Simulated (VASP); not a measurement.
Given:

```xyz
3
Lattice="3.8242 0.0000 0.0000 -1.9121 3.3119 0.0000 0.0000 0.0000 6.7183" Properties=species:S:1:pos:R:3 pbc="T T T"
Ti    -0.0171    -0.0169     0.0086
Te     1.9110     1.0919     4.9943
Te     0.0182     2.2369     1.7154
```

Calculation: PBE GGA, VASP's PBE PAW potentials (set 64) (plane waves; VASP 6.6.1). Run with 300 eV cut-off, 9×9×5 Γ-centred mesh, Fermi-Dirac smearing of 0.10 eV, potentials Ti_sv Te.

At this cut-off the stress carries a Pulay error, which pulls relaxed volumes low.

Question: Which forces act on the atoms, in eV/Å?

Answer: 
```
atom      Fx      Fy      Fz
----  ------  ------  ------
Ti1    0.106   0.098  -0.137
Te2   -0.006   0.036   0.179
Te3   -0.099  -0.134  -0.042
```

Question: Give the stress tensor in GPa (positive for a compressed cell).

Answer: 
```
-1.25   0.08  -0.28
 0.08  -1.57  -0.50
-0.28  -0.50  -0.73
```
The pressure is its mean diagonal, -1.18 GPa.

The structure comes from a computed database's TiTe2 entry; how it stands against other phases isn't given here. The cell was not relaxed at this level, atoms are displaced from their ideal sites.
